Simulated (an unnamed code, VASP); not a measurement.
# InS in two plane-wave programs, part 3 of 3

Aim: how closely do two programs agree when they are given the same cell, functional and k mesh? The cell is taken from a series of runs on this material, whose earlier steps may have relaxed, scaled, displaced or heated it; both programs get it as it stands.

VASP 6.6.1 and the unnamed code.

So far: Starting point; VASP: zone-centre phonons, PBEsol, pair 1; the unnamed code: zone-centre phonons, PBEsol, pair 1; Side by side.

### Step 5. The unnamed code: zone-centre phonons, PBEsol, pair 2

Level of this step: the unnamed code beside VASP: Kohn-Sham DFT, plane waves, PBEsol (unnamed code).

Second derivatives magnify differences that forces hide, and they need a tight electronic threshold.

The cell is taken from a series of runs on this material, whose earlier steps may have relaxed, scaled, displaced or heated it; both programs get it as it stands.

The input, input.yaml:

```yaml
crystal:
  lattice:
    - [3.844201171, 0.0, 0.0]
    - [-1.9221005855, 3.4956346649, 0.0]
    - [0.0, 0.0, 33.7]
  atoms:
    - { symbol: In, position: [0.3359524954, 0.6719049907, 0.3676988355] }
    - { symbol: In, position: [0.3359524954, 0.6719049907, 0.2851201556] }
    - { symbol: S, position: [0.6640475046, 0.3280950093, 0.4012392233] }
    - { symbol: S, position: [0.6640475046, 0.3280950093, 0.2515797678] }
  periodic: [true, true, false]
kpoints:
  mp_grid: { grid: [9, 9, 1] }
hamiltonian:
  xc: pbesol
  pseudopotentials: { kind: paw, paw: { folder: soft_1 }, xc_functional: pbe }
scf:
  occupations: { method: fixed }
output:
  eigenvalues: true
phonons:
  method: dfpt
```

On the command line:

```bash
$ dft run input.yaml --threads 4 --pin off --max-ram 16384MiB --backend cpu --events-out ev --progress --plain --runs-dir out
```

Numbers of over 12 decimals in the logs are rounded to 6 here.

Output:

```text
[...]
Crystal: 4 atoms, lattice volume = 452.858 Å³
Basis set: ecut = 420 eV, 8929 PW (Γ), exchange–correlation on 54×54×480 points (8 copies of the dense FFT grid, shifted against one another)
Bands: 23, of which v1, the nominal top of the filled ones, is band 19 counted from 1 (18 counted from 0)
Symmetry: 4 space group operations
[...]
k-point 1: bands = [... 15 lower, -7.8125, -7.2417, -7.1618, -6.2773, -4.2573, -2.8792, -1.8064, -0.7649]
  k-point 2: bands = [... 15 lower, -8.1956, -7.5265, -7.4144, -6.3206, -3.5262, -2.9181, -1.6709, -1.1267]
  k-point 24: bands = [... 15 lower, -8.7484, -8.6966, -7.8755, -6.6517, -3.2609, -3.0741, -1.9446, -0.9647]
[...]
ASR residual: 4.470e-5 → 0.000e0 eV/Å²; symmetrization residual: 7.244e-6 eV/Å²
[...]
ASR residual per site (eV/Å²): 3.98e-5 3.69e-5 4.47e-5 4.43e-5
[...]
[key lines of the parts left out:]
SCF converged after 10 iterations
Free energy (F): -12822.745085 eV
Fermi energy:    -6.230453 eV
```

The job ended after 1.7 min (4 threads of Arm Neoverse V1, shared host; peak memory 1.5 GiB).

### Step 6. VASP: zone-centre phonons, PBEsol, pair 2

The same cell, functional and mesh now go to VASP, with its own data sets.

The input, INCAR:

```
SYSTEM = InS
PREC = Accurate
ENCUT = 500
EDIFF = 1E-08
NELM = 120
ISMEAR = 0
SIGMA = 0.01
LREAL = .FALSE.
ALGO = Normal
GGA = PS
NBANDS = 25
LORBIT = 11
LWAVE = .FALSE.
LCHARG = .FALSE.
ISIF = 2
IBRION = 8
LASPH = .TRUE.
GGA_COMPAT = .FALSE.
EFERMI = MIDGAP
NELMDL = -8
KPAR = 2
```

The input, POSCAR:

```
InS
1.0
    3.8442011710      0.0000000000      0.0000000000
   -1.9221005855      3.4956346649      0.0000000000
    0.0000000000      0.0000000000     33.7000000000
In S
2 2
Direct
    0.3359524954      0.6719049907      0.3676988355
    0.3359524954      0.6719049907      0.2851201556
    0.6640475047      0.3280950093      0.4012392233
    0.6640475047      0.3280950093      0.2515797678
```

The input, KPOINTS:

```
Automatic mesh
0
Gamma
9 9 1
0 0 0
```

PAW data sets: In_d and S (PBE family, release 64).

On the command line:

```bash
$ mpirun -np 2 vasp_std
```

Output:

```text
[banner, memory and clock lines left out]
running    2 mpi-ranks, on    1 nodes
[...]
[... a notice as in an earlier step ...]

 LDA part: xc-table for (Slater+PW92), standard interpolation
 POSCAR, INCAR and KPOINTS ok, starting setup
[...]
entering main loop
       N       E                     dE             d eps       ncg     rms          rms(c)
DAV:   1     0.299608322203E+03    0.29961E+03   -0.14727E+04  1426   0.113E+03
DAV:   2     0.208798929003E+02   -0.27873E+03   -0.27483E+03  1462   0.288E+02
DAV:   3    -0.163812405956E+02   -0.37261E+02   -0.36590E+02  1732   0.126E+02
DAV:   4    -0.174544857561E+02   -0.10732E+01   -0.10706E+01  1536   0.269E+01
[...]
DAV:  30    -0.167368099016E+02   -0.40981E-07    0.80277E-11  1108   0.823E-05    0.400E-05
DAV:  31    -0.167368099339E+02   -0.32305E-07    0.10909E-10  1003   0.679E-05    0.165E-05
DAV:  32    -0.167368099412E+02   -0.73005E-08    0.32729E-10   936   0.525E-05
   1 F= -.16736810E+02 E0= -.16736810E+02  d E =0.000000E+00
[...]
RMM:  12    -0.103624958630E+00    0.93301E-07   -0.78470E-08  2313   0.466E-05    0.400E-05
RMM:  13    -0.103624970690E+00   -0.12060E-07    0.23563E-08  2525   0.244E-05    0.173E-05
RMM:  14    -0.103624972542E+00   -0.18522E-08   -0.45223E-08  2414   0.148E-05    0.361E-06
 first order change of Fermi-energy  -0.22676E-01
 force on displaced ion       3 direction 2 :  -0.000  -5.395   0.294
 Linear response progress:
  Degree of freedom:   6/  6
       N       E                     dE             d eps       ncg     rms          rms(c)
RMM:   1    -0.137050761489E+00   -0.13705E+00    0.26879E-02  2483   0.184E+00
RMM:   2    -0.134257816036E+00    0.27929E-02   -0.40678E-03  2038   0.596E-01    0.184E-01
RMM:   3    -0.134352544180E+00   -0.94728E-04   -0.12800E-03  2341   0.249E-01    0.622E-02
RMM:   4    -0.134388691770E+00   -0.36148E-04   -0.18052E-04  2343   0.759E-02    0.344E-02
[...]
RMM:  15    -0.134353817314E+00   -0.59181E-07    0.20525E-09  2439   0.195E-04    0.342E-04
RMM:  16    -0.134353916024E+00   -0.98710E-07   -0.33040E-08  2387   0.766E-05    0.361E-04
RMM:  17    -0.134353914777E+00    0.12468E-08    0.57619E-08  2130   0.481E-05    0.159E-04
 first order change of Fermi-energy  -0.62395E+00
 force on displaced ion       3 direction 3 :   0.000   0.287  -6.451
 Linear response finished
```

From OUTCAR (step 6):

```text
  Total       -0.6621758     -2.3932962     -0.0221569      0.0000000      0.0000000      0.0000000
  in kB       -2.3427278     -8.4673007     -0.0783893      0.0000000      0.0000000      0.0000000
  external PRESSURE =      -3.6294726 kB  Pullay stress =       0.0000000 kB

 POSITION                                       TOTAL-FORCE (eV/Angst)
 -----------------------------------------------------------------------------------
      0.00000      2.34873     12.39145         0.000000     -0.000812     -0.011715
      0.00000      2.34873      9.60855         0.000000     -0.000812      0.011715
      1.92210      1.14690     13.52176         0.000000      0.000812      0.009606
      1.92210      1.14690      8.47824         0.000000      0.000812     -0.009606
 -----------------------------------------------------------------------------------
    total drift:                               -0.000077     -0.000420     -0.000217

[... 1 part as in an earlier step ...]

[... 1 further part left out ...]
```

### Step 7. Side by side

The two programs side by side:

```csv
quantity,unnamed code,VASP,difference
optical mode 1 (cm⁻¹),41.5,41.2,+0.2
optical mode 2 (cm⁻¹),42.9,42.5,+0.3
optical mode 3 (cm⁻¹),133.2,133.1,+0.03 %
optical mode 4 (cm⁻¹),237.4,236.4,+0.41 %
optical mode 5 (cm⁻¹),239.8,238.9,+0.41 %
optical mode 6 (cm⁻¹),242.8,241.6,+0.51 %
optical mode 7 (cm⁻¹),244.8,243.7,+0.46 %
optical mode 8 (cm⁻¹),265.6,265.4,+0.08 %
optical mode 9 (cm⁻¹),274.1,274.8,-0.25 %
```

Modes are paired by rising frequency, not by their patterns, so a pair may set unlike modes beside each other; they are those without the splitting of longitudinal modes. Where the cell holds vacuum, a pressure given here is an average over it and none of the material.

### Step 8. Outcome

| Item | Value |
| --- | --- |
| r.m.s. difference of the optical zone-centre modes, each program's sorted by frequency (zone-centre phonons, PBEsol, pair 1) | 0.78 cm⁻¹ |
| r.m.s. difference of the optical zone-centre modes, each program's sorted by frequency (zone-centre phonons, PBEsol, pair 2) | 0.77 cm⁻¹ |
| difference in optical mode 6 (zone-centre phonons, PBEsol, pair 2) | +0.5 % |

The r.m.s. difference of the optical zone-centre modes, each program's sorted by frequency is 0.78 cm⁻¹ (zone-centre phonons, PBEsol, pair 1). Among the rows given in per cent, the largest difference of the zone-centre phonons, PBEsol, pair 2 pair is in optical mode 6, +0.5 %. How closely two codes agree says nothing of how well the functional describes the real material.

[Lines on the potential files, build, host, timing and source positions are cut from VASP's logs without a mark.]

[Logs are printed without paths, hosts, clocks, repeated set-up lines and the standing remarks that a program may print on its own settings, such as how far it seeks lower states.]

[Hosts, paths, dates, database ids (printed as entryN), source tags and the programs' standing remarks are cut or masked in the printed files.]

[VASP runs that did not converge can be left out without a line of their own.]
